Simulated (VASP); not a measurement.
Calculation: PBE GGA, VASP's PBE PAW potentials (set 64) (plane waves; VASP).

VASP ran on this input.

**KPOINTS**
```
Automatic
0
G
 1 1 1
```

**POSCAR**
```
Mg
1.0
  3.2100000000  -5.5598840000   0.0000000000
  3.2100000000   5.5598840000   0.0000000000
  0.0000000000   0.0000000000  10.4200000000
Mg
16
direct
  0.1666660000   0.3333340000   0.1250000000
  0.1666660000   0.3333340000   0.6250000000
  0.1666660000   0.8333340000   0.1250000000
  0.1666660000   0.8333340000   0.6250000000
  0.6666660000   0.3333340000   0.1250000000
  0.6666660000   0.3333340000   0.6250000000
  0.6666660000   0.8333340000   0.1250000000
  0.6666660000   0.8333340000   0.6250000000
  0.3333340000   0.1666660000   0.3750000000
  0.3333340000   0.1666660000   0.8750000000
  0.3333340000   0.6666660000   0.3750000000
  0.3333340000   0.6666660000   0.8750000000
  0.8333340000   0.1666660000   0.3750000000
  0.8333340000   0.1666660000   0.8750000000
  0.8333340000   0.6666660000   0.3750000000
  0.8333340000   0.6666660000   0.8750000000
```

INCAR:
```
ALGO = Fast
EDIFF = 1E-5
ENCUT = 300
GGA = PE
IBRION = 0
ISIF = 2
ISMEAR = -1
ISYM = 0
LCHARG = .False.
LREAL = Auto
LWAVE = .False.
MDALGO = 2
NELM = 100
NELMIN = 4
NSW = 50
POTIM = 2
PREC = Normal
RANDOM_SEED = 118442 0 0
SIGMA = 0.0431
SMASS = -3
SYSTEM = Mg
TEBEG = 500
TEEND = 500
```

POTCAR, in this order: Mg (PBE.64 set). Program: vasp_gam.

Output of the run:

### OSZICAR
```
...
       N       E                     dE             d eps       ncg     rms          rms(c)
DAV:   1    -0.145829763650E+02   -0.40304E-01   -0.20636E-03    75   0.161E-01    0.147E-03
RMM:   2    -0.145829804318E+02   -0.40667E-05   -0.40910E-05    33   0.275E-02    0.667E-04
RMM:   3    -0.145829807626E+02   -0.33079E-06   -0.31785E-06    20   0.881E-03    0.355E-04
RMM:   4    -0.145829808140E+02   -0.51455E-07   -0.35099E-07     8   0.360E-03
     36 T=   219. E= -.14158149E+02 F= -.14582981E+02 E0= -.14495736E+02  EK= 0.42483E+00 SP= 0.00E+00 SK= 0.00E+00
       N       E                     dE             d eps       ncg     rms          rms(c)
DAV:   1    -0.146244924524E+02   -0.41512E-01   -0.23197E-03    75   0.168E-01    0.123E-03
RMM:   2    -0.146244963738E+02   -0.39214E-05   -0.39156E-05    33   0.287E-02    0.662E-04
RMM:   3    -0.146244966794E+02   -0.30556E-06   -0.29800E-06    24   0.908E-03    0.338E-04
RMM:   4    -0.146244967291E+02   -0.49767E-07   -0.34808E-07     9   0.364E-03
     37 T=   241. E= -.14158184E+02 F= -.14624497E+02 E0= -.14537479E+02  EK= 0.46631E+00 SP= 0.00E+00 SK= 0.00E+00
       N       E                     dE             d eps       ncg     rms          rms(c)
DAV:   1    -0.146665390768E+02   -0.42042E-01   -0.25067E-03    60   0.177E-01    0.166E-03
RMM:   2    -0.146665448320E+02   -0.57553E-05   -0.58279E-05    37   0.293E-02    0.839E-04
RMM:   3    -0.146665452513E+02   -0.41928E-06   -0.41547E-06    24   0.929E-03    0.433E-04
RMM:   4    -0.146665453181E+02   -0.66779E-07   -0.50391E-07    11   0.385E-03
     38 T=   262. E= -.14158217E+02 F= -.14666545E+02 E0= -.14579709E+02  EK= 0.50833E+00 SP= 0.00E+00 SK= 0.00E+00
       N       E                     dE             d eps       ncg     rms          rms(c)
DAV:   1    -0.147084714668E+02   -0.41926E-01   -0.25218E-03    67   0.183E-01    0.157E-03
RMM:   2    -0.147084754911E+02   -0.40244E-05   -0.40909E-05    37   0.223E-02    0.987E-04
RMM:   3    -0.147084758331E+02   -0.34200E-06   -0.38092E-06    25   0.814E-03    0.624E-04
RMM:   4    -0.147084758826E+02   -0.49484E-07   -0.40165E-07     8   0.362E-03
     39 T=   284. E= -.14158250E+02 F= -.14708476E+02 E0= -.14621768E+02  EK= 0.55023E+00 SP= 0.00E+00 SK= 0.00E+00
       N       E                     dE             d eps       ncg     rms          rms(c)
DAV:   1    -0.147496584389E+02   -0.41183E-01   -0.28148E-03    75   0.183E-01    0.151E-03
RMM:   2    -0.147496620898E+02   -0.36508E-05   -0.36927E-05    35   0.246E-02    0.826E-04
RMM:   3    -0.147496623280E+02   -0.23827E-06   -0.25781E-06    23   0.787E-03    0.504E-04
RMM:   4    -0.147496623689E+02   -0.40909E-07   -0.25598E-07    10   0.332E-03
     40 T=   305. E= -.14158271E+02 F= -.14749662E+02 E0= -.14663007E+02  EK= 0.59139E+00 SP= 0.00E+00 SK= 0.00E+00
       N       E                     dE             d eps       ncg     rms          rms(c)
DAV:   1    -0.147895331411E+02   -0.39871E-01   -0.30841E-03    67   0.186E-01    0.137E-03
RMM:   2    -0.147895363890E+02   -0.32479E-05   -0.33074E-05    34   0.222E-02    0.646E-04
RMM:   3    -0.147895366410E+02   -0.25193E-06   -0.24335E-06    24   0.754E-03    0.404E-04
RMM:   4    -0.147895366710E+02   -0.30049E-07   -0.20851E-07     7   0.329E-03
     41 T=   326. E= -.14158288E+02 F= -.14789537E+02 E0= -.14702852E+02  EK= 0.63125E+00 SP= 0.00E+00 SK= 0.00E+00
       N       E                     dE             d eps       ncg     rms          rms(c)
DAV:   1    -0.148275752896E+02   -0.38039E-01   -0.33893E-03    68   0.188E-01    0.114E-03
RMM:   2    -0.148275788927E+02   -0.36031E-05   -0.35634E-05    34   0.239E-02    0.662E-04
RMM:   3    -0.148275791508E+02   -0.25804E-06   -0.24650E-06    23   0.777E-03    0.448E-04
RMM:   4    -0.148275791912E+02   -0.40397E-07   -0.24269E-07    10   0.319E-03
     42 T=   345. E= -.14158308E+02 F= -.14827579E+02 E0= -.14740768E+02  EK= 0.66927E+00 SP= 0.00E+00 SK= 0.00E+00
       N       E                     dE             d eps       ncg     rms          rms(c)
DAV:   1    -0.148633152553E+02   -0.35736E-01   -0.37923E-03    68   0.193E-01    0.113E-03
RMM:   2    -0.148633193519E+02   -0.40966E-05   -0.40869E-05    35   0.274E-02    0.591E-04
RMM:   3    -0.148633196711E+02   -0.31915E-06   -0.30669E-06    20   0.845E-03    0.375E-04
RMM:   4    -0.148633197227E+02   -0.51639E-07   -0.40577E-07    10   0.410E-03
     43 T=   364. E= -.14158327E+02 F= -.14863320E+02 E0= -.14776283E+02  EK= 0.70499E+00 SP= 0.00E+00 SK= 0.00E+00
       N       E                     dE             d eps       ncg     rms          rms(c)
DAV:   1    -0.148963152060E+02   -0.32996E-01   -0.43905E-03    60   0.202E-01    0.127E-03
RMM:   2    -0.148963214166E+02   -0.62106E-05   -0.61993E-05    38   0.364E-02    0.723E-04
RMM:   3    -0.148963219475E+02   -0.53090E-06   -0.50683E-06    23   0.115E-02    0.394E-04
RMM:   4    -0.148963220295E+02   -0.82030E-07   -0.71679E-07    14   0.496E-03
     44 T=   381. E= -.14158344E+02 F= -.14896322E+02 E0= -.14808955E+02  EK= 0.73798E+00 SP= 0.00E+00 SK= 0.00E+00
       N       E                     dE             d eps       ncg     rms          rms(c)
DAV:   1    -0.149261653844E+02   -0.29843E-01   -0.40111E-03    68   0.212E-01    0.176E-03
RMM:   2    -0.149261725634E+02   -0.71790E-05   -0.72350E-05    39   0.250E-02    0.902E-04
RMM:   3    -0.149261730104E+02   -0.44699E-06   -0.46892E-06    25   0.978E-03    0.553E-04
RMM:   4    -0.149261730664E+02   -0.56013E-07   -0.48497E-07    10   0.397E-03
     45 T=   396. E= -.14158357E+02 F= -.14926173E+02 E0= -.14838380E+02  EK= 0.76782E+00 SP= 0.00E+00 SK= 0.00E+00
       N       E                     dE             d eps       ncg     rms          rms(c)
DAV:   1    -0.149525237310E+02   -0.26351E-01   -0.46717E-03    68   0.204E-01    0.132E-03
RMM:   2    -0.149525303309E+02   -0.65999E-05   -0.65512E-05    37   0.352E-02    0.842E-04
RMM:   3    -0.149525308890E+02   -0.55814E-06   -0.56364E-06    24   0.114E-02    0.563E-04
RMM:   4    -0.149525309726E+02   -0.83561E-07   -0.77934E-07    13   0.497E-03
     46 T=   410. E= -.14158366E+02 F= -.14952531E+02 E0= -.14864229E+02  EK= 0.79417E+00 SP= 0.00E+00 SK= 0.00E+00
       N       E                     dE             d eps       ncg     rms          rms(c)
DAV:   1    -0.149751414588E+02   -0.22611E-01   -0.42546E-03    59   0.201E-01    0.117E-03
RMM:   2    -0.149751446431E+02   -0.31842E-05   -0.31766E-05    31   0.211E-02    0.702E-04
RMM:   3    -0.149751449165E+02   -0.27345E-06   -0.29955E-06    26   0.750E-03    0.487E-04
RMM:   4    -0.149751449377E+02   -0.21154E-07   -0.23930E-07     7   0.316E-03
     47 T=   421. E= -.14158371E+02 F= -.14975145E+02 E0= -.14886273E+02  EK= 0.81677E+00 SP= 0.00E+00 SK= 0.00E+00
       N       E                     dE             d eps       ncg     rms          rms(c)
DAV:   1    -0.149938070405E+02   -0.18662E-01   -0.43408E-03    67   0.200E-01    0.122E-03
RMM:   2    -0.149938098164E+02   -0.27759E-05   -0.27757E-05    30   0.205E-02    0.646E-04
RMM:   3    -0.149938100219E+02   -0.20552E-06   -0.22533E-06    22   0.705E-03    0.427E-04
RMM:   4    -0.149938100356E+02   -0.13732E-07   -0.16149E-07     6   0.338E-03
     48 T=   431. E= -.14158373E+02 F= -.14993810E+02 E0= -.14904334E+02  EK= 0.83544E+00 SP= 0.00E+00 SK= 0.00E+00
       N       E                     dE             d eps       ncg     rms          rms(c)
DAV:   1    -0.150083225671E+02   -0.14513E-01   -0.43474E-03    84   0.200E-01    0.117E-03
RMM:   2    -0.150083249710E+02   -0.24039E-05   -0.23784E-05    29   0.220E-02    0.690E-04
RMM:   3    -0.150083251518E+02   -0.18086E-06   -0.19640E-06    23   0.739E-03    0.365E-04
RMM:   4    -0.150083251737E+02   -0.21889E-07   -0.16587E-07     7   0.332E-03
     49 T=   438. E= -.14158355E+02 F= -.15008325E+02 E0= -.14918242E+02  EK= 0.84997E+00 SP= 0.00E+00 SK= 0.00E+00
       N       E                     dE             d eps       ncg     rms          rms(c)
DAV:   1    -0.150186240768E+02   -0.10299E-01   -0.42699E-03    84   0.198E-01    0.127E-03
RMM:   2    -0.150186268073E+02   -0.27305E-05   -0.27182E-05    31   0.226E-02    0.738E-04
RMM:   3    -0.150186269969E+02   -0.18958E-06   -0.20999E-06    22   0.737E-03    0.366E-04
RMM:   4    -0.150186270193E+02   -0.22431E-07   -0.21501E-07     8   0.359E-03
     50 T=   444. E= -.14158341E+02 F= -.15018627E+02 E0= -.14927965E+02  EK= 0.86029E+00 SP= 0.00E+00 SK= 0.00E+00
```

**OUTCAR**
```
------------------------ aborting loop because EDIFF is reached ----------------------------------------
  FORCE on cell =-STRESS in cart. coord.  units (eV):
  Direction    XX          YY          ZZ          XY          YZ          ZX
  --------------------------------------------------------------------------------------
  Total       11.1796876     12.8100190      1.1176349      0.2150733      0.3345588      0.8499955
  in kB       48.1583692     55.1812939      4.8143987      0.9264639      1.4411678      3.6614974
  external PRESSURE =      36.0513539 kB  Pullay stress =       0.0000000 kB
  kinetic pressure (ideal gas correction) =      2.46 kB
  total pressure  =     38.51 kB
  Total+kin.    49.828      56.520       9.185       0.491       1.382       3.562
  volume of cell :      371.94
      direct lattice vectors                 reciprocal lattice vectors
     3.210000000 -5.559884000  0.000000000     0.155763240 -0.089929934  0.000000000
     3.210000000  5.559884000  0.000000000     0.155763240  0.089929934  0.000000000
     0.000000000  0.000000000 10.420000000     0.000000000  0.000000000  0.095969290
 POSITION                                       TOTAL-FORCE (eV/Angst)
 -----------------------------------------------------------------------------------
      1.65672      0.87992      1.43058        -0.183674      0.089483     -0.352941
      1.47531      0.90564      6.62756         0.111915     -0.072042      0.472411
      3.26718      3.78804      1.41245        -0.164141     -0.245197     -0.280032
      3.13241      3.64161      6.88634         0.104564      0.110726     -0.004528
      3.21063     -1.90188      1.37935        -0.087307     -0.008343      0.039084
      3.00541     -1.95118      6.57424         0.191677      0.062242      0.435813
      4.92838      0.89985      1.43174        -0.097736      0.188106     -0.055306
      4.90300      0.91384      6.98557        -0.164731      0.030644     -0.321829
      1.43335     -0.86769      3.60359         0.309384     -0.166436      0.179069
      1.62220     -0.98941      9.01346         0.036975      0.184195     -0.230295
      3.09529      1.89509      3.51013         0.289386      0.082023      0.198772
      3.28198      1.86257      9.07039        -0.107115      0.003369      0.105794
      3.28400     -3.70950      3.68532        -0.214454      0.027414     -0.202793
      3.26588     -3.60945      9.01132         0.157104     -0.051572     -0.009735
      4.72228     -0.97152      3.54379         0.189273      0.054730      0.110132
      5.07599     -0.78593      9.19418        -0.370046     -0.289590     -0.084212
 -----------------------------------------------------------------------------------
    total drift:                                0.001072     -0.000249     -0.000596
  FREE ENERGIE OF THE ION-ELECTRON SYSTEM (eV)
  ---------------------------------------------------
  free  energy   TOTEN  =       -15.0186270193 eV

  energy  without entropy=      -14.8373032946  energy(sigma->0) =      -14.92796516
  ENERGY OF THE ELECTRON-ION-THERMOSTAT SYSTEM (eV)
  ---------------------------------------------------
% ion-electron   TOTEN  =       -15.018627  see above
  kinetic energy EKIN   =         0.860287
  kin. lattice  EKIN_LAT=         0.000000  (temperature  443.70 K)
  nose potential ES     =         0.000000
  nose kinetic   EPS    =         0.000000
  ---------------------------------------------------
  total energy   ETOTAL =       -14.158341 eV
```
(Selected blocks of OUTCAR.)

CONTCAR:
```
Mg
   1.00000000000000
     3.2100000000000000   -5.5598840000000003    0.0000000000000000
     3.2100000000000000    5.5598840000000003    0.0000000000000000
     0.0000000000000000    0.0000000000000000   10.4199999999999999
  Mg
    16
Direct
     0.1789245121298362    0.3371871186065304    0.1372920622927921
     0.1483548000979355    0.3112439069190371    0.6360422394678588
     0.1682472424423662    0.8495643298887890    0.1355515461450109
     0.1604253340412914    0.8154045377891527    0.6608771793175053
     0.6711337315367712    0.3290615281259535    0.1323750158909878
     0.6436016481276472    0.2926621249364550    0.6309253829647947
     0.6867372291561381    0.8485838054563517    0.1374028148845794
     0.6815260110766246    0.8458894670421890    0.6704002853576906
     0.3012939847086465    0.1452310447300269    0.3458343645023458
     0.3416559836692611    0.1637012978267915    0.8650149424802922
     0.3117069027031220    0.6525576784318015    0.3368643057977567
     0.3437115457395459    0.6787133361441288    0.8704786022765616
     0.8451213026939131    0.1779306979860224    0.3536774664493354
     0.8333026047359323    0.1841066375878915    0.8648099869702190
     0.8229269124125276    0.6481888887876155    0.3400945401722260
     0.8613302547284413    0.7199735997412640    0.8823592650300442
```

The cell is a supercell, built from Mg (hcp). Its lattice is the typed one, not relaxed at this level. The Γ point alone is far too coarse for a metal in a 16-atom cell, so the energies, forces and stresses here are not those of converged Mg. With SMASS = -3 the run conserves energy: 500 K sets only the starting velocities, and 50 steps from the ideal lattice are too few to equilibrate.
